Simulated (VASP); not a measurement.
Data:

```
CELL_PARAMETERS angstrom
      0.00000     1.90936     1.90936
      1.90936     0.00000     1.90936
      1.90936     1.90936     0.00000
ATOMIC_POSITIONS crystal
  Ir 0.00000 0.00000 0.00000
```

The numbers are results of PBEsol GGA, VASP's PBE PAW potentials (set 64) (plane waves; VASP), not measurements. Run with 500 eV cut-off, 16×16×16 Γ-centred mesh, first-order Methfessel-Paxton smearing of 0.10 eV, potentials Ir. The starting cell is fcc Ir already compressed: its pressure at this level is 4.9 GPa, not zero.

Question: The ions, cell shape and volume at an external pressure of 10.0 GPa are relaxed. Predict the relaxed structure.

Answer: 
```
CELL_PARAMETERS angstrom
      0.00000     1.90191     1.90191
      1.90191     0.00000     1.90191
      1.90191     1.90191     0.00000
ATOMIC_POSITIONS crystal
  Ir 0.00000 0.00000 0.00000
```
Space group Fm-3m (225), at a tolerance of 0.03 Å.

Question: How do energy and volume change from the first to the last step?

Answer: The energy (σ→0) changes by +7.4 meV/atom and the volume by -1.2 %, in 3 ionic steps.

The compound is Ir in the fcc structure. This run relaxes it under an external pressure of 10 GPa. Symmetry was kept, so distortions that lower it aren't found.
